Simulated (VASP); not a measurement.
Input:

```
CsBr
1.0
    4.38646     0.00000     0.00000
    0.00000     4.38646     0.00000
    0.00000     0.00000     4.38646
Cs Br
1 1
Direct
  0.00000   0.00000   0.00000
  0.50000   0.50000   0.50000
```

Method: PBE GGA, VASP's PBE PAW potentials (set 64) (plane waves; VASP 6.6.1). Numerical set-up: 480 eV cut-off, 6×6×6 Γ-centred mesh, Gaussian smearing of 0.050 eV, potentials Cs_sv Br.

Stress in GPa, positive for a compressed cell; the cube axes lie along x, y and z, and the ions stay on their sites.

| strain | σxx | σyy | σzz |
|---|---|---|---|
| none | 0.06 | 0.06 | 0.06 |
| εyy = -1.5 %, εzz = -1.5 % | 0.24 | 0.58 | 0.58 |
| εxx = +2.0 %, εzz = +2.0 % | -0.53 | -0.11 | -0.53 |

Q: Fit C11 and C12 to these rows, and predict the stress for εxx = -4.0 %, εyy = -4.0 %.

A: Least squares on Δσ_i = −C11 ε_i − C12 (ε_j + ε_k) over all components shown gives C11 = 26 GPa and C12 = 5 GPa, and so σxx, σyy, σzz = 1.31, 1.31, 0.45 GPa. The run gave 1.63, 1.63, 0.69 GPa; the difference holds the non-linear terms and numerical noise.

Left out are shears, moved atoms, failed runs and, from the fit, strains over 2.5 %.

The compound is CsBr in the CsCl type structure.
